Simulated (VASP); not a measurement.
Data:

```
S2Si
1.0
   -2.87469     4.91045     2.77435
    2.87469    -4.91045     2.77435
    2.87469     4.91045    -2.77435
Si S
2 4
Direct
  0.74248   0.74611   0.00628
  0.25811   0.25517   0.01458
  0.86542   0.77344   0.65988
  0.12634   0.21066   0.31950
  0.62169   0.31166   0.91928
  0.38596   0.70296   0.08047
```

Calculation: PBEsol GGA, VASP's PBE PAW potentials (set 64) (plane waves; VASP). Run with 300 eV cut-off, 4×4×4 Γ-centred mesh, Gaussian smearing of 0.010 eV, potentials Si S.

The ions are relaxed. Predict the relaxed structure.

```
S2Si
1.0
   -2.87469     4.91045     2.77435
    2.87469    -4.91045     2.77435
    2.87469     4.91045    -2.77435
Si S
2 4
Direct
  0.74995   0.75295   0.00252
  0.24986   0.24791   0.99798
  0.88226   0.79562   0.68087
  0.11789   0.20250   0.31807
  0.61941   0.30287   0.91815
  0.38063   0.69815   0.08242
```
The undisplaced crystal has space group Ibam (72), and the ions come back close to it. The relaxation stops once forces are below 0.1 eV/Å, so small offsets remain, and a symmetry search at a tolerance of 0.03 Å finds only C2/c (15).

How much energy does the relaxation gain?

The energy (σ→0) changes by -68.3 meV/atom, in 7 ionic steps.

The structure comes from a computed database's SiS2 entry; how it stands against other phases isn't given here. In the starting cell atoms are displaced from their ideal sites. This run relaxes the ions in a fixed cell. The run is one of a series of settings (EDIFFG = -0.1, IBRION = 2, NSW = 50 against the base run), some of them coarse on purpose.
